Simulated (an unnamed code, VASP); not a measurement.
# Ga2SbAs in VASP and in the unnamed code

```
Ga Sb As
1.0
    -2.91927    2.91927    0.00000
    -2.90356   -5.82283    2.90263
     2.91540    2.91540    5.82507
Ga Sb As
4 2 2
Direct
  0.99180 0.98361 0.98315
  0.74467 0.48935 0.26461
  0.50797 0.01593 0.51542
  0.25510 0.51020 0.73729
  0.18537 0.37074 0.05681
  0.93853 0.87706 0.31710
  0.68977 0.37955 0.56981
  0.43679 0.87357 0.80581
```

The cell comes from a database or a generator and needn't be the stable form of this composition.

Alike in both runs: functional LDA; k mesh 6 × 6 × 4; occupations gaussian, width 0.1 eV; no spin polarisation.

The unnamed code relaxed the structure, and its values are those at the end. VASP's run is a single point on that final structure, the one shown.

|  | VASP | unnamed code |
| --- | --- | --- |
| version | VASP 6.6.1 | unnamed code |
| potentials or method | VASP PAW LDA potentials, release 64 (Ga_d, Sb, As) | scalar-relativistic, plane waves, PAW |
| plane-wave cutoff (eV) | 520 | 420 |
| valence electrons in the cell | 72 | 112 |

|  | VASP | unnamed code | unnamed code less VASP |
| --- | --- | --- | --- |
| gap on the k mesh at the Fermi level (eV) | 0.07 | 0.03 | -0.040 |
| least direct gap on the mesh (eV) | 0.07 | 0.03 | -0.040 |
| pressure (GPa) | 0.2 | 0.0 | -0.24 |
| rms of the force components (eV/Å) | 0.013 | 0.012 | -0.0009 |

The two sets of potentials don't hold the same shells in valence. The unnamed code warned: «pseudo_functional_mismatch».

Caveats: spin-orbit coupling is left out, which moves the levels of the heavy elements. A k mesh can miss the band edges.

Cost of the runs:

- unnamed code: 95 s of wall time on 4 threads of an Intel Xeon Platinum 8259CL (Skylake/Cascade Lake), started by `dft run input.yaml --threads 4 --pin off --max-ram 12288MiB --backend cpu --events-out ev --progress --plain --runs-dir out`.

Each time is that of a single run on a host shared with other jobs, which can slow it. The unnamed code's time covers its whole relaxation, of 5 steps. The unnamed code was a development build. These times show the scale of the cost.
